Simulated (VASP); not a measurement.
These are LDA (Ceperley-Alder, Perdew-Zunger), VASP's LDA PAW potentials (set 64) (plane waves; VASP 6.6.1) values and carry that method's errors.

Input for VASP

QPOINTS:
```
k-points along high-symmetry lines
13
Line-mode
Cartesian
  0.000000   0.000000   0.000000 ! GAMMA
  0.000000   0.321091   0.000000 ! H

  0.000000   0.321091   0.000000 ! H
  0.160545   0.160545   0.000000 ! N

  0.160545   0.160545   0.000000 ! N
  0.000000   0.000000   0.000000 ! GAMMA

  0.000000   0.000000   0.000000 ! GAMMA
  0.160545   0.160545   0.160545 ! P

  0.160545   0.160545   0.160545 ! P
  0.000000   0.321091   0.000000 ! H

  0.160545   0.160545   0.160545 ! P
  0.160545   0.160545   0.000000 ! N
```

**INCAR**
```
ALGO=Normal
EDIFF=1E-7
ENCUT=400
IBRION=6
ISIF=2
ISMEAR=1
LASPH=.TRUE.
LCHARG=.FALSE.
LMAXMIX=4
LPHON_DISPERSION=.TRUE.
LREAL=.FALSE.
LWAVE=.FALSE.
NELM=100
NFREE=2
NSW=1
POTIM=0.015
PREC=Accurate
SIGMA=0.1
SYSTEM=Mo
```

File POSCAR:
```
Mo
1
   -6.2287684248     6.2287684248     6.2287684248
    6.2287684248    -6.2287684248     6.2287684248
    6.2287684248     6.2287684248    -6.2287684248
Mo
64
Direct
  0.0000000000   0.0000000000   0.0000000000
  0.0000000000   0.0000000000   0.2500000000
  0.0000000000   0.0000000000   0.5000000000
  0.0000000000   0.0000000000   0.7500000000
  0.0000000000   0.2500000000   0.0000000000
  0.0000000000   0.2500000000   0.2500000000
  0.0000000000   0.2500000000   0.5000000000
  0.0000000000   0.2500000000   0.7500000000
  0.0000000000   0.5000000000   0.0000000000
  0.0000000000   0.5000000000   0.2500000000
  0.0000000000   0.5000000000   0.5000000000
  0.0000000000   0.5000000000   0.7500000000
  0.0000000000   0.7500000000   0.0000000000
  0.0000000000   0.7500000000   0.2500000000
  0.0000000000   0.7500000000   0.5000000000
  0.0000000000   0.7500000000   0.7500000000
  0.2500000000   0.0000000000   0.0000000000
  0.2500000000   0.0000000000   0.2500000000
  0.2500000000   0.0000000000   0.5000000000
  0.2500000000   0.0000000000   0.7500000000
  0.2500000000   0.2500000000   0.0000000000
  0.2500000000   0.2500000000   0.2500000000
  0.2500000000   0.2500000000   0.5000000000
  0.2500000000   0.2500000000   0.7500000000
  0.2500000000   0.5000000000   0.0000000000
  0.2500000000   0.5000000000   0.2500000000
  0.2500000000   0.5000000000   0.5000000000
  0.2500000000   0.5000000000   0.7500000000
  0.2500000000   0.7500000000   0.0000000000
  0.2500000000   0.7500000000   0.2500000000
  0.2500000000   0.7500000000   0.5000000000
  0.2500000000   0.7500000000   0.7500000000
  0.5000000000   0.0000000000   0.0000000000
  0.5000000000   0.0000000000   0.2500000000
  0.5000000000   0.0000000000   0.5000000000
  0.5000000000   0.0000000000   0.7500000000
  0.5000000000   0.2500000000   0.0000000000
  0.5000000000   0.2500000000   0.2500000000
  0.5000000000   0.2500000000   0.5000000000
  0.5000000000   0.2500000000   0.7500000000
  0.5000000000   0.5000000000   0.0000000000
  0.5000000000   0.5000000000   0.2500000000
  0.5000000000   0.5000000000   0.5000000000
  0.5000000000   0.5000000000   0.7500000000
  0.5000000000   0.7500000000   0.0000000000
  0.5000000000   0.7500000000   0.2500000000
  0.5000000000   0.7500000000   0.5000000000
  0.5000000000   0.7500000000   0.7500000000
  0.7500000000   0.0000000000   0.0000000000
  0.7500000000   0.0000000000   0.2500000000
  0.7500000000   0.0000000000   0.5000000000
  0.7500000000   0.0000000000   0.7500000000
  0.7500000000   0.2500000000   0.0000000000
  0.7500000000   0.2500000000   0.2500000000
  0.7500000000   0.2500000000   0.5000000000
  0.7500000000   0.2500000000   0.7500000000
  0.7500000000   0.5000000000   0.0000000000
  0.7500000000   0.5000000000   0.2500000000
  0.7500000000   0.5000000000   0.5000000000
  0.7500000000   0.5000000000   0.7500000000
  0.7500000000   0.7500000000   0.0000000000
  0.7500000000   0.7500000000   0.2500000000
  0.7500000000   0.7500000000   0.5000000000
  0.7500000000   0.7500000000   0.7500000000
```

### KPOINTS
```
Automatic mesh
0
Gamma
3 3 3
0 0 0
```

POTCAR, in this order: Mo_sv (LDA.64 set). Program: vasp_std.

What VASP printed:

**OUTCAR**
```
 ion  position               nearest neighbor table
   1  0.000  0.000  0.000-   2 2.70   4 2.70   5 2.70  13 2.70  17 2.70  22 2.70  49 2.70  64 2.70
                            21 3.11  16 3.11   6 3.11  52 3.11  61 3.11  18 3.11
   2  0.000  0.000  0.250-   1 2.70   3 2.70   6 2.70  14 2.70  18 2.70  23 2.70  50 2.70  61 2.70
                            22 3.11   7 3.11  49 3.11  13 3.11  19 3.11  62 3.11
   3  0.000  0.000  0.500-   2 2.70   4 2.70   7 2.70  15 2.70  19 2.70  24 2.70  51 2.70  62 2.70
                            23 3.11   8 3.11  50 3.11  14 3.11  20 3.11  63 3.11
   4  0.000  0.000  0.750-   1 2.70   3 2.70   8 2.70  16 2.70  20 2.70  21 2.70  52 2.70  63 2.70
                             5 3.11  24 3.11  51 3.11  17 3.11  15 3.11  64 3.11
   5  0.000  0.250  0.000-   1 2.70   6 2.70   8 2.70   9 2.70  21 2.70  26 2.70  52 2.70  53 2.70
                            25 3.11  10 3.11  49 3.11   4 3.11  22 3.11  56 3.11
   6  0.000  0.250  0.250-   2 2.70   5 2.70   7 2.70  10 2.70  22 2.70  27 2.70  49 2.70  54 2.70
                            26 3.11  11 3.11   1 3.11  50 3.11  53 3.11  23 3.11
   7  0.000  0.250  0.500-   3 2.70   6 2.70   8 2.70  11 2.70  23 2.70  28 2.70  50 2.70  55 2.70
                            27 3.11  12 3.11   2 3.11  51 3.11  54 3.11  24 3.11
   8  0.000  0.250  0.750-   4 2.70   5 2.70   7 2.70  12 2.70  24 2.70  25 2.70  51 2.70  56 2.70
                             3 3.11  28 3.11  21 3.11  52 3.11  55 3.11   9 3.11
   9  0.000  0.500  0.000-   5 2.70  10 2.70  12 2.70  13 2.70  25 2.70  30 2.70  56 2.70  57 2.70
                            29 3.11  14 3.11  53 3.11   8 3.11  26 3.11  60 3.11
  10  0.000  0.500  0.250-   6 2.70   9 2.70  11 2.70  14 2.70  26 2.70  31 2.70  53 2.70  58 2.70
                            30 3.11  15 3.11   5 3.11  54 3.11  57 3.11  27 3.11
  11  0.000  0.500  0.500-   7 2.70  10 2.70  12 2.70  15 2.70  27 2.70  32 2.70  54 2.70  59 2.70
                            31 3.11  16 3.11   6 3.11  55 3.11  58 3.11  28 3.11
  12  0.000  0.500  0.750-   8 2.70   9 2.70  11 2.70  16 2.70  28 2.70  29 2.70  55 2.70  60 2.70
                             7 3.11  32 3.11  25 3.11  56 3.11  59 3.11  13 3.11
  13  0.000  0.750  0.000-   1 2.70   9 2.70  14 2.70  16 2.70  18 2.70  29 2.70  60 2.70  61 2.70
                            12 3.11  30 3.11  57 3.11  17 3.11   2 3.11  64 3.11
  14  0.000  0.750  0.250-   2 2.70  10 2.70  13 2.70  15 2.70  19 2.70  30 2.70  57 2.70  62 2.70
                             3 3.11  31 3.11  18 3.11  58 3.11  61 3.11   9 3.11
  15  0.000  0.750  0.500-   3 2.70  11 2.70  14 2.70  16 2.70  20 2.70  31 2.70  58 2.70  63 2.70
                             4 3.11  32 3.11  19 3.11  59 3.11  62 3.11  10 3.11
  16  0.000  0.750  0.750-   4 2.70  12 2.70  13 2.70  15 2.70  17 2.70  32 2.70  59 2.70  64 2.70
                            29 3.11   1 3.11  11 3.11  60 3.11  63 3.11  20 3.11
  17  0.250  0.000  0.000-   1 2.70  16 2.70  18 2.70  20 2.70  21 2.70  29 2.70  33 2.70  38 2.70
                             4 3.11  32 3.11  13 3.11  34 3.11  37 3.11  22 3.11
  18  0.250  0.000  0.250-   2 2.70  13 2.70  17 2.70  19 2.70  22 2.70  30 2.70  34 2.70  39 2.70
                            29 3.11  14 3.11   1 3.11  35 3.11  38 3.11  23 3.11
  19  0.250  0.000  0.500-   3 2.70  14 2.70  18 2.70  20 2.70  23 2.70  31 2.70  35 2.70  40 2.70
                            30 3.11  15 3.11   2 3.11  36 3.11  39 3.11  24 3.11
  20  0.250  0.000  0.750-   4 2.70  15 2.70  17 2.70  19 2.70  24 2.70  32 2.70  36 2.70  37 2.70
                            31 3.11  16 3.11  33 3.11  21 3.11   3 3.11  40 3.11
  21  0.250  0.250  0.000-   4 2.70   5 2.70  17 2.70  22 2.70  24 2.70  25 2.70  37 2.70  42 2.70
                            20 3.11  26 3.11   8 3.11  38 3.11  41 3.11   1 3.11
  22  0.250  0.250  0.250-   1 2.70   6 2.70  18 2.70  21 2.70  23 2.70  26 2.70  38 2.70  43 2.70
                             5 3.11  27 3.11   2 3.11  39 3.11  42 3.11  17 3.11
  23  0.250  0.250  0.500-   2 2.70   7 2.70  19 2.70  22 2.70  24 2.70  27 2.70  39 2.70  44 2.70
                             6 3.11  28 3.11   3 3.11  40 3.11  43 3.11  18 3.11
  24  0.250  0.250  0.750-   3 2.70   8 2.70  20 2.70  21 2.70  23 2.70  28 2.70  40 2.70  41 2.70
                            25 3.11   7 3.11  37 3.11   4 3.11  19 3.11  44 3.11
  25  0.250  0.500  0.000-   8 2.70   9 2.70  21 2.70  26 2.70  28 2.70  29 2.70  41 2.70  46 2.70
                            24 3.11  30 3.11  12 3.11  42 3.11  45 3.11   5 3.11
  26  0.250  0.500  0.250-   5 2.70  10 2.70  22 2.70  25 2.70  27 2.70  30 2.70  42 2.70  47 2.70
                             9 3.11  31 3.11   6 3.11  43 3.11  46 3.11  21 3.11
  27  0.250  0.500  0.500-   6 2.70  11 2.70  23 2.70  26 2.70  28 2.70  31 2.70  43 2.70  48 2.70
                            10 3.11  32 3.11   7 3.11  44 3.11  47 3.11  22 3.11
  28  0.250  0.500  0.750-   7 2.70  12 2.70  24 2.70  25 2.70  27 2.70  32 2.70  44 2.70  45 2.70
                            29 3.11  11 3.11  41 3.11   8 3.11  23 3.11  48 3.11
  29  0.250  0.750  0.000-  12 2.70  13 2.70  17 2.70  25 2.70  30 2.70  32 2.70  34 2.70  45 2.70
                             9 3.11  18 3.11  33 3.11  16 3.11  28 3.11  46 3.11
  30  0.250  0.750  0.250-   9 2.70  14 2.70  18 2.70  26 2.70  29 2.70  31 2.70  35 2.70  46 2.70
                            13 3.11  19 3.11  34 3.11  25 3.11  10 3.11  47 3.11
  31  0.250  0.750  0.500-  10 2.70  15 2.70  19 2.70  27 2.70  30 2.70  32 2.70  36 2.70  47 2.70
                            14 3.11  20 3.11  35 3.11  26 3.11  11 3.11  48 3.11
  32  0.250  0.750  0.750-  11 2.70  16 2.70  20 2.70  28 2.70  29 2.70  31 2.70  33 2.70  48 2.70
                            17 3.11  15 3.11  27 3.11  36 3.11  45 3.11  12 3.11
  33  0.500  0.000  0.000-  17 2.70  32 2.70  34 2.70  36 2.70  37 2.70  45 2.70  49 2.70  54 2.70
                            20 3.11  48 3.11  29 3.11  50 3.11  53 3.11  38 3.11
  34  0.500  0.000  0.250-  18 2.70  29 2.70  33 2.70  35 2.70  38 2.70  46 2.70  50 2.70  55 2.70
                            45 3.11  30 3.11  17 3.11  51 3.11  54 3.11  39 3.11
  35  0.500  0.000  0.500-  19 2.70  30 2.70  34 2.70  36 2.70  39 2.70  47 2.70  51 2.70  56 2.70
                            46 3.11  31 3.11  18 3.11  52 3.11  55 3.11  40 3.11
  36  0.500  0.000  0.750-  20 2.70  31 2.70  33 2.70  35 2.70  40 2.70  48 2.70  52 2.70  53 2.70
                            47 3.11  32 3.11  49 3.11  37 3.11  19 3.11  56 3.11
  37  0.500  0.250  0.000-  20 2.70  21 2.70  33 2.70  38 2.70  40 2.70  41 2.70  53 2.70  58 2.70
                            36 3.11  42 3.11  24 3.11  54 3.11  57 3.11  17 3.11
...
```

### OSZICAR
```
       N       E                     dE             d eps       ncg     rms          rms(c)
DAV:   1     0.113658732144E+05    0.11366E+05   -0.46959E+05  4352   0.147E+03
DAV:   2    -0.229940005964E+03   -0.11596E+05   -0.11298E+05  4420   0.546E+02
DAV:   3    -0.799936471290E+03   -0.57000E+03   -0.54374E+03  5735   0.110E+02
DAV:   4    -0.821955034214E+03   -0.22019E+02   -0.21518E+02  5104   0.154E+01
DAV:   5    -0.822530853249E+03   -0.57582E+00   -0.57158E+00  5216   0.235E+00    0.134E+02
DAV:   6    -0.783906195669E+03    0.38625E+02   -0.82682E+01  4616   0.165E+01    0.368E+01
DAV:   7    -0.777833217358E+03    0.60730E+01   -0.18607E+01  4976   0.679E+00    0.737E+00
DAV:   8    -0.777316162394E+03    0.51705E+00   -0.66991E-01  5279   0.136E+00    0.169E+00
DAV:   9    -0.777313792575E+03    0.23698E-02   -0.18295E-02  5568   0.228E-01    0.708E-01
DAV:  10    -0.777314566751E+03   -0.77418E-03   -0.19095E-03  5072   0.801E-02    0.116E-01
DAV:  11    -0.777314566462E+03    0.28870E-06   -0.39220E-05  5368   0.769E-03    0.105E-02
DAV:  12    -0.777314566285E+03    0.17742E-06   -0.10416E-06  4103   0.134E-03    0.618E-03
DAV:  13    -0.777314566282E+03    0.26193E-08   -0.14354E-07  3168   0.772E-04
   1 F= -.77731457E+03 E0= -.77731443E+03  d E =-.423434E-03
 Found     1 degrees of freedom:
       N       E                     dE             d eps       ncg     rms          rms(c)
DAV:   1    -0.777306552595E+03    0.80137E-02   -0.17679E+00  6662   0.323E+00    0.235E-01
DAV:   2    -0.777312898364E+03   -0.63458E-02   -0.67065E-02  7110   0.449E-01    0.133E-01
DAV:   3    -0.777312915399E+03   -0.17035E-04   -0.11831E-03  8328   0.735E-02    0.730E-02
DAV:   4    -0.777312894510E+03    0.20889E-04   -0.29834E-04  8272   0.484E-02    0.608E-02
DAV:   5    -0.777312870897E+03    0.23613E-04   -0.10714E-04  8232   0.315E-02    0.145E-02
DAV:   6    -0.777312869481E+03    0.14160E-05   -0.21409E-05  8312   0.122E-02    0.737E-03
DAV:   7    -0.777312869077E+03    0.40427E-06   -0.24964E-06  8032   0.440E-03    0.299E-03
DAV:   8    -0.777312869084E+03   -0.76398E-08   -0.58154E-07  6632   0.205E-03
   2 F= -.77731287E+03 E0= -.77731273E+03  d E =-.419566E-03
       N       E                     dE             d eps       ncg     rms          rms(c)
DAV:   1    -0.777293176951E+03    0.19692E-01   -0.55116E+00  6538   0.500E+00    0.403E-01
DAV:   2    -0.777313084771E+03   -0.19908E-01   -0.21237E-01  7030   0.799E-01    0.263E-01
DAV:   3    -0.777313069126E+03    0.15646E-04   -0.45234E-03  8414   0.157E-01    0.140E-01
DAV:   4    -0.777312946546E+03    0.12258E-03   -0.11686E-03  8256   0.956E-02    0.106E-01
DAV:   5    -0.777312881403E+03    0.65143E-04   -0.38714E-04  8224   0.594E-02    0.322E-02
DAV:   6    -0.777312870450E+03    0.10953E-04   -0.90372E-05  8312   0.259E-02    0.143E-02
DAV:   7    -0.777312869272E+03    0.11776E-05   -0.97726E-06  7944   0.858E-03    0.591E-03
DAV:   8    -0.777312869206E+03    0.66415E-07   -0.27596E-06  8296   0.457E-03    0.351E-03
DAV:   9    -0.777312869041E+03    0.16458E-06   -0.72901E-07  6752   0.245E-03    0.958E-04
DAV:  10    -0.777312869039E+03    0.20082E-08   -0.86246E-08  4344   0.795E-04
   3 F= -.77731287E+03 E0= -.77731273E+03  d E =-.419536E-03
```

OUTCAR:
```
------------------------ aborting loop because EDIFF is reached ----------------------------------------
  FORCE on cell =-STRESS in cart. coord.  units (eV):
  Direction    XX          YY          ZZ          XY          YZ          ZX
  --------------------------------------------------------------------------------------
  Total       -2.6886752     -2.6960758     -2.6960758      0.0000000      0.0000000     -0.0000000
  in kB       -4.4563816     -4.4686479     -4.4686479      0.0000000      0.0000000     -0.0000000
  external PRESSURE =      -4.4645591 kB  Pullay stress =       0.0000000 kB
  volume of cell :      966.64
      direct lattice vectors                 reciprocal lattice vectors
    -6.228768425  6.228768425  6.228768425     0.000000000  0.080272691  0.080272691
     6.228768425 -6.228768425  6.228768425     0.080272691  0.000000000  0.080272691
     6.228768425  6.228768425 -6.228768425     0.080272691  0.080272691  0.000000000
 POSITION                                       TOTAL-FORCE (eV/Angst)
 -----------------------------------------------------------------------------------
     -0.01500      0.00000      0.00000         0.226178     -0.000000     -0.000000
      1.55719      1.55719     -1.55719        -0.015576     -0.009866      0.009866
      3.11438      3.11438     -3.11438         0.001859     -0.002684      0.002684
      4.67158      4.67158     -4.67158        -0.016539     -0.010551      0.010551
      1.55719     -1.55719      1.55719        -0.015576      0.009866     -0.009866
      3.11438      0.00000      0.00000        -0.044569     -0.000000     -0.000000
      4.67158      1.55719     -1.55719         0.001633      0.000019     -0.000019
      6.22877      3.11438     -3.11438        -0.001150      0.000005     -0.000005
      3.11438     -3.11438      3.11438         0.001859      0.002684     -0.002684
      4.67158     -1.55719      1.55719         0.001633     -0.000019      0.000019
      6.22877      0.00000      0.00000        -0.007376     -0.000000     -0.000000
      7.78596      1.55719     -1.55719         0.001634      0.000030     -0.000030
      4.67158     -4.67158      4.67158        -0.016539      0.010551     -0.010551
      6.22877     -3.11438      3.11438        -0.001150     -0.000005      0.000005
      7.78596     -1.55719      1.55719         0.001634     -0.000030      0.000030
      9.34315      0.00000      0.00000        -0.046810     -0.000000     -0.000000
     -1.55719      1.55719      1.55719        -0.016539      0.010551      0.010551
      0.00000      3.11438      0.00000         0.002892     -0.000225     -0.000000
      1.55719      4.67158     -1.55719        -0.000028      0.000027      0.001571
      3.11438      6.22877     -3.11438        -0.002887     -0.000000      0.001823
      0.00000      0.00000      3.11438         0.002892     -0.000000     -0.000225
      1.55719      1.55719      1.55719        -0.015576     -0.009866     -0.009866
      3.11438      3.11438      0.00000        -0.002783     -0.001787     -0.000000
      4.67158      4.67158     -1.55719        -0.000035     -0.001547      0.000054
      1.55719     -1.55719      4.67158        -0.000028      0.001571      0.000027
      3.11438      0.00000      3.11438        -0.002783     -0.000000     -0.001787
      4.67158      1.55719      1.55719         0.001633      0.000019      0.000019
      6.22877      3.11438      0.00000         0.000483     -0.000035     -0.000000
      3.11438     -3.11438      6.22877        -0.002887      0.001823     -0.000000
      4.67158     -1.55719      4.67158        -0.000035      0.000054     -0.001547
      6.22877      0.00000      3.11438         0.000483     -0.000000     -0.000035
      7.78596      1.55719      1.55719         0.001634      0.000030      0.000030
     -3.11438      3.11438      3.11438         0.001859      0.002684      0.002684
     -1.55719      4.67158      1.55719        -0.000035      0.000054      0.001547
      0.00000      6.22877      0.00000        -0.001763     -0.000000     -0.000000
      1.55719      7.78596     -1.55719        -0.000028     -0.000027      0.001571
     -1.55719      1.55719      4.67158        -0.000035      0.001547      0.000054
      0.00000      3.11438      3.11438        -0.001150     -0.000005     -0.000005
      1.55719      4.67158      1.55719        -0.000028      0.000027     -0.001571
      3.11438      6.22877      0.00000        -0.000824     -0.000000     -0.000000
      0.00000      0.00000      6.22877        -0.001763     -0.000000     -0.000000
      1.55719      1.55719      4.67158        -0.000028     -0.001571      0.000027
      3.11438      3.11438      3.11438         0.001859     -0.002684     -0.002684
      4.67158      4.67158      1.55719        -0.000035     -0.001547     -0.000054
      1.55719     -1.55719      7.78596        -0.000028      0.001571     -0.000027
      3.11438      0.00000      6.22877        -0.000824     -0.000000     -0.000000
      4.67158      1.55719      4.67158        -0.000035     -0.000054     -0.001547
      6.22877      3.11438      3.11438        -0.001150      0.000005      0.000005
     -4.67158      4.67158      4.67158        -0.015576      0.009866      0.009866
     -3.11438      6.22877      3.11438        -0.002783     -0.000000      0.001787
     -1.55719      7.78596      1.55719        -0.000035     -0.000054      0.001547
      0.00000      9.34315      0.00000         0.002892      0.000225     -0.000000
     -3.11438      3.11438      6.22877        -0.002783      0.001787     -0.000000
     -1.55719      4.67158      4.67158         0.001633     -0.000019     -0.000019
      0.00000      6.22877      3.11438         0.000483     -0.000000      0.000035
      1.55719      7.78596      1.55719        -0.000028     -0.000027     -0.001571
     -1.55719      1.55719      7.78596        -0.000035      0.001547     -0.000054
      0.00000      3.11438      6.22877         0.000483      0.000035     -0.000000
      1.55719      4.67158      4.67158         0.001634     -0.000030     -0.000030
      3.11438      6.22877      3.11438        -0.002887     -0.000000     -0.001823
      0.00000      0.00000      9.34315         0.002892     -0.000000      0.000225
      1.55719      1.55719      7.78596        -0.000028     -0.001571     -0.000027
      3.11438      3.11438      6.22877        -0.002887     -0.001823      0.000000
      4.67158      4.67158      4.67158        -0.016539     -0.010551     -0.010551
 -----------------------------------------------------------------------------------
    total drift:                                0.000406      0.000000      0.000000
  FREE ENERGIE OF THE ION-ELECTRON SYSTEM (eV)
  ---------------------------------------------------
  free  energy   TOTEN  =      -777.3128690390 eV

  energy  without entropy=     -777.3124495026  energy(sigma->0) =     -777.31272919
```
(Selected blocks of OUTCAR.)

The cell is a supercell, built from Mo (bcc).
